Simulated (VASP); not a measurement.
Input:

```yaml
crystal:
  lattice:
    - [0.00000, 2.47176, 2.47176]
    - [2.47176, 0.00000, 2.47176]
    - [2.47176, 2.47176, 0.00000]
  atoms:
    - { symbol: Tb, position: [0.50000, 0.50000, 0.50000] }
    - { symbol: N, position: [0.00000, 0.00000, 0.00000] }
```

Computed with PBE GGA, VASP's PBE PAW potentials (set 64) (plane waves; VASP). Numerical set-up: 500 eV cut-off, Gaussian smearing of 0.050 eV, potentials Tb_3 N.

The 4f electrons are frozen in the core of the lanthanide potential, so 4f levels, which can set the real gap, and their magnetism are missing.

Question: Give the energies of bands 5 to 10 at the high-symmetry points, in eV from the valence-band maximum.

Answer: 
```csv
band,Γ,X,U,L,W
5,0.00,-1.23,-2.19,-4.18,-2.23
6,0.00,-0.30,-1.38,-2.33,-1.38
7,0.00,-0.30,-1.30,-2.33,-1.38
8,3.07,0.02,2.35,5.65,3.94
9,3.07,7.19,6.32,6.55,3.94
10,3.07,7.23,7.35,6.55,7.50
```

The gap is indirect, 0.02 eV, from the valence maximum at Γ to the conduction minimum at X.

The structure comes from a computed database's TbN entry (Fm-3m); how it stands against other phases isn't given here. It was relaxed first.
